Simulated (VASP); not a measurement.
Level of theory: exact exchange on PBE orbitals, VASP's PBE PAW potentials (set 64) (plane waves; VASP 6.6.1).

Input for VASP

File KPOINTS:
```
Automatic mesh
0
Gamma
6 6 6
0 0 0
```

### INCAR
```
SYSTEM = C
PREC = Normal; ENCUT = 500; LREAL = F
LASPH = T; ISYM = 3
EDIFF = 1E-8; NELM = 1; ALGO = Eigenval
ISMEAR = 0; SIGMA = 0.01
GGA = PE; AGGAC = 0.0; ALDAC = 0.0
LHFCALC = T; AEXX = 1.0; PRECFOCK = Normal
LWAVE = F; LCHARG = F
```

File POSCAR:
```
C
1
    0.0000000000     1.8069700000     1.8069700000
    1.8069700000     0.0000000000     1.8069700000
    1.8069700000     1.8069700000     0.0000000000
C
2
Direct
  0.0000000000   0.0000000000   0.0000000000
  0.2500000000   0.2500000000   0.2500000000
```

POTCAR, in this order: C_GW_new (PBE.64 set). Program: vasp_std. Read from the step before: WAVECAR.

Output

**OUTCAR**
```
 ion  position               nearest neighbor table
   1  0.000  0.000  0.000-   2 1.56   2 1.56   2 1.56   2 1.56
   2  0.250  0.250  0.250-   1 1.56   1 1.56   1 1.56   1 1.56
  LATTYP: Found a face centered cubic cell.
 ALAT       =     3.6139400000
 Subroutine PRICEL returns:
 Original cell was already a primitive cell.
 Subroutine GETGRP returns: Found 48 space group operations
The static configuration has the point symmetry T_d .
 The point group associated with its full space group is O_h .
The dynamic configuration has the point symmetry T_d .
 Subroutine INISYM returns: Found 48 space group operations
 Subroutine IBZKPT returns following result:
 Found     16 irreducible k-points:

 Following reciprocal coordinates:
            Coordinates               Weight
  0.000000  0.000000  0.000000      1.000000
  0.166667  0.000000  0.000000      8.000000
  0.333333  0.000000  0.000000      8.000000
  0.500000  0.000000  0.000000      4.000000
  0.166667  0.166667  0.000000      6.000000
  0.333333  0.166667  0.000000     24.000000
  0.500000  0.166667  0.000000     24.000000
 -0.333333  0.166667  0.000000     24.000000
 -0.166667  0.166667  0.000000     12.000000
  0.333333  0.333333  0.000000      6.000000
  0.500000  0.333333  0.000000     24.000000
 -0.333333  0.333333  0.000000     12.000000
  0.500000  0.500000  0.000000      3.000000
  0.500000  0.333333  0.166667     24.000000
 -0.333333  0.333333  0.166667     24.000000
 -0.333333  0.500000  0.166667     12.000000
 Subroutine IBZKPT_HF returns following result:
   k-points           NKPTS =     16   k-points in BZ     NKDIM =    216   number of bands    NBANDS=      8
   number of dos      NEDOS =    301   number of ions     NIONS =      2
   total plane-waves  NPLWV =   2744
   dimension x,y,z NGX =    14 NGY =   14 NGZ =   14
   dimension x,y,z NGXF=    28 NGYF=   28 NGZF=   28
   ions per type =               2
...
```

### OSZICAR
```
       N       E                     dE             d eps       ncg     rms          rms(c)
EIG:   1    -0.302058992374E+02   -0.30206E+02    0.00000E+00     0   0.000E+00
   1 F= -.30205899E+02 E0= -.30205899E+02  d E =-.532717E-88
```

### OUTCAR
```
------------------------ aborting loop because EDIFF is reached ----------------------------------------
  volume of cell :       11.80
      direct lattice vectors                 reciprocal lattice vectors
     0.000000000  1.806970000  1.806970000    -0.276706309  0.276706309  0.276706309
     1.806970000  0.000000000  1.806970000     0.276706309 -0.276706309  0.276706309
     1.806970000  1.806970000  0.000000000     0.276706309  0.276706309 -0.276706309
 POSITION                                       TOTAL-FORCE (eV/Angst)
 -----------------------------------------------------------------------------------
      0.00000      0.00000      0.00000        -0.000000     -0.000000     -0.000000
      0.90348      0.90348      0.90348         0.000000      0.000000      0.000000
 -----------------------------------------------------------------------------------
    total drift:                               -0.000001      0.000001      0.000000
  FREE ENERGIE OF THE ION-ELECTRON SYSTEM (eV)
  ---------------------------------------------------
  free  energy   TOTEN  =       -30.2058992374 eV

  energy  without entropy=      -30.2058992374  energy(sigma->0) =      -30.20589924

  exchange ACFDT corr.  =         0.00000000  see jH, gK, PRB 81, 115126
```
(Selected blocks of OUTCAR.)

The energy is the Hartree–Fock expression evaluated once on PBE orbitals; it holds no correlation energy.

The compound is C in the diamond structure. This cell is one point of a volume scan, at 1.04 of the reference volume. The k-mesh is coarse (spacing up to 0.50 per Å, 2π included), so the numbers may not be converged in it.
